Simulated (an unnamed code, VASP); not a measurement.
# PbO2: VASP beside the unnamed code, part 2 of 2

Aim: how closely do two programs agree when they are given the same cell, functional and k mesh? Of the first pair: The structure shown is the start of the unnamed-code relaxation below; VASP solves that cell, so the two are compared at the walk's first step.

VASP 6.6.1 and the unnamed code.

So far: Starting point; the unnamed code: relaxation, PBE; VASP: single point, PBE, start cell, pair 1.

### Step 3. VASP: single point, PBE, start cell, pair 1 (continued)

Level of this step: PBE; plane waves and PAW (Pb_d, O) (VASP).

Numbers of over 12 decimals in the logs are rounded to 6 here.

OUTCAR, selected parts (step 3):

```text
ion  position               nearest neighbor table
   1  0.333  0.667  0.348-   3 2.19   2 2.19   3 2.29   2 2.29   2 2.39   3 2.39
   2  0.709  0.376  0.393-   1 2.19   1 2.29   1 2.39
   3  0.624  0.291  0.303-   1 2.19   1 2.29   1 2.39

  LATTYP: Found a hexagonal cell.
 ALAT       =     3.2725000000
 C/A-ratio  =     8.7700534759

 Subroutine GETGRP returns: Found  2 space group operations
 (whereof  1 operations were pure point group operations)

The static configuration has the point symmetry C_1 .
 The point group associated with its full space group is C_2 .

 Found     91 irreducible k-points:

   k-points           NKPTS =     91   k-points in BZ     NKDIM =     91   number of bands    NBANDS=     19

   dimension x,y,z NGX =    24 NGY =   24 NGZ =  216
   dimension x,y,z NGXF=    48 NGYF=   48 NGZF=  432

   ENCUT  =  520.0 eV  38.22 Ry    6.18 a.u.   6.08  6.08 53.36*2*pi/ulx,y,z

   NELECT =      26.0000    total number of electrons

 k-points in reciprocal lattice and weights: Automatic mesh
   0.00000000  0.00000000  0.00000000       0.003
   0.05555556  0.00000000  0.00000000       0.012
  -0.05555556  0.05555556  0.00000000       0.006
   0.11111111  0.00000000  0.00000000       0.012
  -0.11111111  0.11111111  0.00000000       0.006
   0.16666667 -0.00000000  0.00000000       0.012
  -0.16666667  0.16666667  0.00000000       0.006
   0.22222222  0.00000000  0.00000000       0.012
  -0.22222222  0.22222222  0.00000000       0.006
[...]
0.38888889  0.33333333  0.00000000       0.012
   0.33333333  0.33333333  0.00000000       0.006

 dipolmoment           0.000000      0.000000     -0.000004 electrons x Angstroem

 average (electrostatic) potential at core
       1-102.4640       2 -80.3540       3 -80.3540

 E-fermi :  -6.2594

 k-point     1 :       0.0000    0.0000    0.0000
  band No.  band energies     occupation
    ...
      9      -7.4248      2.00000
     10      -7.3935      2.00000
     11      -7.0131      2.00000
     12      -7.0061      2.00000
     13      -6.8441      2.00000
     14      -6.1917      0.31529
     15      -1.1177      0.00000
     16       1.6661      0.00000
     17       1.9217      0.00000
     18       2.0602      0.00000
    ...

 k-point     2 :       0.0556    0.0000    0.0000
  band No.  band energies     occupation
    ...
      9      -7.5594      2.00000
     10      -7.4407      2.00000
     11      -7.1066      2.00000
     12      -7.0060      2.00000
     13      -6.8367      2.00000
     14      -6.0334     -0.05467
     15      -0.9811      0.00000
     16       1.7141      0.00000
     17       1.9768      0.00000
     18       2.1168      0.00000
    ...

 k-point     3 :      -0.0556    0.0556    0.0000
  band No.  band energies     occupation
    ...
      9      -7.5377      2.00000
     10      -7.4692      2.00000
     11      -7.0916      2.00000
     12      -7.0243      2.00000
     13      -6.8326      2.00000
     14      -6.0268     -0.05070
     15      -0.9820      0.00000
     16       1.7135      0.00000
     17       1.9773      0.00000
     18       2.1166      0.00000
    ...

  Total        0.3015148      0.5481836     -0.0172587      0.2136215      0.0078869      0.0045535
  in kB        1.8148776      3.2996268     -0.1038833      1.2858307      0.0474728      0.0274087
  external PRESSURE =       1.6702071 kB  Pullay stress =       0.0000000 kB

  energy-cutoff  :      520.00
  volume of cell :      266.18
      direct lattice vectors                 reciprocal lattice vectors
     3.272500000  0.000000000  0.000000000     0.305576776  0.176424842  0.000000000
    -1.636250000  2.834068000  0.000000000     0.000000000  0.352849685  0.000000000
     0.000000000  0.000000000 28.700000000     0.000000000  0.000000000  0.034843206

 POSITION                                       TOTAL-FORCE (eV/Angst)
 -----------------------------------------------------------------------------------
     -0.00000      1.88938     10.00000         0.165659     -0.095643      0.000000
      1.70625      1.06593     11.29018        -0.080972      0.051040      0.016401
      1.56625      0.82345      8.70982        -0.084688      0.044604     -0.016401
 -----------------------------------------------------------------------------------
    total drift:                                0.000203      0.000292     -0.000080

  FREE ENERGIE OF THE ION-ELECTRON SYSTEM (eV)
  ---------------------------------------------------
  free  energy   TOTEN  =       -14.5500648158 eV

  energy  without entropy=      -14.5567246051  energy(sigma->0) =      -14.55228475

 vacuum level on the upper side and lower side of the slab         2.038         2.038

 total charge
# of ion       s       p       d       tot
------------------------------------------
    1        1.124   0.765   9.966  11.855
    2        1.601   3.267   0.000   4.868
    3        1.601   3.267   0.000   4.868
--------------------------------------------------
tot          4.327   7.299   9.966  21.592

[... 3 further parts left out ...]
```

The gap is under twice the smearing width, so the edge states are partly filled and the run can't tell a small gap from a semimetal. Methfessel-Paxton smearing is not meant for a cell with a gap.

### Step 4. Comparison

Known differences besides the potentials themselves: the unnamed code cuts the interaction across the vacuum, VASP repeats the sheet with a dipole correction (LDIPOL); the cutoff is 420 eV in the unnamed code and 520 eV in VASP. Total energies have different zeros and are not compared.

Forces (eV/Å; atoms numbered as in POSCAR):

```tsv
atom	unnamed code x, y, z	VASP x, y, z
Pb1	0.163, -0.094, 0.000	0.166, -0.096, 0.000
O2	-0.072, 0.063, -0.024	-0.081, 0.051, 0.016
O3	-0.091, 0.031, 0.024	-0.085, 0.045, -0.016
```

The forces differ by 20 meV/Å r.m.s., which is 25.8 % of the r.m.s. force of 0.078 eV/Å (both taken over all components). Where the cell holds vacuum, a pressure given here is an average over it and none of the material.

### Step 5. The unnamed code: relaxation, PBE

This run makes the geometry at which the two programs are then compared.

The structure compared here is the end of the unnamed-code relaxation.

This is the run of step 2 again, met here at its other cell.

### Step 6. VASP: single point, PBE, relaxed cell, pair 2

The same cell, functional, mesh and smearing now go to VASP, with its own data sets.

File INCAR:

```
SYSTEM = PbO2
PREC = Accurate
ENCUT = 520
EDIFF = 1E-06
NELM = 120
ISMEAR = 1
SIGMA = 0.15
LREAL = .FALSE.
ALGO = Normal
GGA = PE
NBANDS = 19
LORBIT = 11
LWAVE = .FALSE.
LCHARG = .FALSE.
ISIF = 2
LDIPOL = .TRUE.
IDIPOL = 3
DIPOL = 0.5 0.5 0.348
LVHAR = .TRUE.
LASPH = .TRUE.
GGA_COMPAT = .FALSE.
EFERMI = MIDGAP
NELMDL = -8
KPAR = 2
```

File POSCAR:

```
PbO2
1.0
    3.4882544647      0.4921710269      0.0000000000
   -1.3178946200      3.2670024948      0.0000000000
    0.0000000000      0.0000000000     28.7000000000
Pb O
1 2
Direct
    0.3889226425      0.6110773575      0.3484320557
    0.8889555898      0.6112115657      0.3887288491
    0.3887884343      0.1110444102      0.3081352624
```

File KPOINTS:

```
Automatic mesh
0
Gamma
18 18 1
0 0 0
```

PAW data sets: Pb_d and O (PBE family, release 64).

The run is started by

```console
> mpirun -np 2 vasp_std
```

Log:

```text
[... set-up lines as in an earlier step ...]
 entering main loop
       N       E                     dE             d eps       ncg     rms          rms(c)
DAV:   1     0.261592710636E+03    0.26159E+03   -0.10111E+04  3858   0.100E+03
DAV:   2     0.261645940883E+02   -0.23543E+03   -0.22808E+03  4727   0.278E+02
DAV:   3    -0.165748095617E+02   -0.42739E+02   -0.41954E+02  4393   0.133E+02
DAV:   4    -0.180868555783E+02   -0.15120E+01   -0.15098E+01  4417   0.359E+01
[...]
DAV:  19    -0.148998466795E+02   -0.20843E-04   -0.73235E-07  3573   0.450E-03    0.869E-04
DAV:  20    -0.148998537880E+02   -0.71085E-05   -0.26673E-07  3763   0.305E-03    0.582E-04
DAV:  21    -0.148998546529E+02   -0.86487E-06   -0.32486E-08  3883   0.278E-03
   1 F= -.14899855E+02 E0= -.14899995E+02  d E =0.422110E-03
```

Hardware: 2 MPI ranks of AMD EPYC 9R45 (Zen 5), shared host.

From OUTCAR (step 6):

```text
  Total        0.1022401      0.0695848      0.0378362     -0.0282803     -0.0013643     -0.0007877
  in kB        0.4738617      0.3225112      0.1753628     -0.1310734     -0.0063233     -0.0036509
  external PRESSURE =       0.3239119 kB  Pullay stress =       0.0000000 kB

 POSITION                                       TOTAL-FORCE (eV/Angst)
 -----------------------------------------------------------------------------------
      0.55133      2.18781     10.00000         0.000520     -0.000300      0.000000
      2.29539      2.43435     11.15652        -0.000517     -0.000294      0.041692
      1.20985      0.55413      8.84348        -0.000003      0.000595     -0.041692
 -----------------------------------------------------------------------------------
    total drift:                               -0.001024      0.000592      0.000043

  FREE ENERGIE OF THE ION-ELECTRON SYSTEM (eV)
  ---------------------------------------------------
  free  energy   TOTEN  =       -14.8998546529 eV

  energy  without entropy=      -14.9002767633  energy(sigma->0) =      -14.89999536

[... 1 part as in an earlier step ...]

[... 2 further parts left out ...]
[key lines of the parts left out:]
E-fermi :  -5.4037
```

The run ends at a pressure of 0.03 GPa, with forces up to 0.042 eV/Å.

### Step 7. Comparison

Both answers:

```tsv
quantity	unnamed code	VASP	difference
gap on the k mesh (eV)	1.059	1.041	+0.018
```

The largest component of a force difference here is 42 meV/Å. A gap on the mesh is an upper bound, since the band edges may lie between its points; neither run holds spin-orbit coupling, which can move the band edges of a compound of Pb. Where the cell holds vacuum, a pressure given here is an average over it and none of the material.

### Step 8. Summary of results

```
r.m.s. force difference (single point, PBE, start cell, pair 1)   : 20 meV/Å
r.m.s. force difference (single point, PBE, relaxed cell, pair 2) : 20 meV/Å
```

The r.m.s. force difference is 20 meV/Å (single point, PBE, start cell, pair 1), beyond the 12 meV/Å picked in this series as the mark of a large difference. What causes the difference of the single point, PBE, start cell, pair 1 pair stays open here. What causes the difference of the single point, PBE, relaxed cell, pair 2 pair stays open here. How closely two codes agree says nothing of how well the functional describes the real material.

[Lines on the potential files, build, host, timing and source positions are cut from VASP's logs without a mark.]

[Logs are printed without paths, hosts, clocks, repeated set-up lines and the standing remarks that a program may print on its own settings, such as how far it seeks lower states.]

[Hosts, paths, dates, database ids (printed as entryN), source tags and the programs' standing remarks are cut or masked in the printed files.]

[VASP runs that did not converge can be left out without a line of their own.]
